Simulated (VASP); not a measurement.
**MgO2 under changes of volume**

One of the cells (9.569 Å³/atom); the others are scaled copies at fixed shape and fractional positions:

```
CELL_PARAMETERS angstrom
4.86059 0.00000 0.00000
0.00000 4.86059 0.00000
0.00000 0.00000 4.86059
ATOMIC_POSITIONS crystal
Mg 0.00000 0.00000 0.00000
Mg 0.50000 0.00000 0.50000
Mg 0.50000 0.50000 0.00000
Mg 0.00000 0.50000 0.50000
O 0.58942 0.91058 0.08942
O 0.91058 0.08942 0.58942
O 0.08942 0.58942 0.91058
O 0.41058 0.41058 0.41058
O 0.58942 0.58942 0.58942
O 0.91058 0.41058 0.08942
O 0.08942 0.91058 0.41058
O 0.41058 0.08942 0.91058
```

The cell is a database's computed one.

* Program: VASP 6.6.1
* Functional: PBEsol
* Potentials or basis: VASP PAW PBE potentials, release 64 (Mg, O)
* Cutoff: 520 eV
* k mesh: 6 × 6 × 6
* Occupations: fermi-dirac, width 0.05 eV
* Spin: no spin polarisation

```csv
volume (Å³/atom),energy over the lowest point (meV/atom),pressure (GPa),gap on the mesh (eV),largest force (eV/Å)
8.819,19.32,11.1,4.21,0.277
9.007,8.28,7.1,4.09,0.116
9.194,?,?,?,?
9.569,0.00,-2.6,3.74,0.308
9.757,4.23,-5.2,3.63,0.432
9.945,11.39,-7.6,3.53,0.548
```

Problem. What does the run at 9.194 Å³/atom give?

Solution. Energy over the lowest point 1.64 meV/atom; pressure 3.6 GPa; gap on the mesh 3.97 eV; largest force 0.035 eV/Å.

Worked out: A Birch-Murnaghan fit of order 3 (a polynomial in V^(-2/3)) to the other rows has its minimum at 9.42 Å³/atom with B0 = V·E''(V) = 151 GPa and B' = 4.1 at fixed shape and positions, which overstates the stiffness. It gives 1.69 meV/atom at 9.194 Å³/atom, against the run's 1.64, and -dE/dV = 3.9 GPa, against 3.6. A straight line through the other rows of the gap, of slope -5.7 eV per unit of ln V, gives 3.97 eV, against the run's 3.97.

Energies are extrapolated to zero smearing.

Caveats: the PAW data sets were made with another functional, which shifts forces and pressure a little.

A mesh can miss the band edges.

Run times: 6 timed runs behind this (PBEsol equation of state; inputs of 12 atoms) needed 23 to 46 s of wall time each (median 32 s), on 4 MPI ranks of Intel Xeon Platinum 8375C (Ice Lake). Launch command: `mpirun -np 4 vasp_std > vasp.out`. The hosts were shared, so the times are rough.
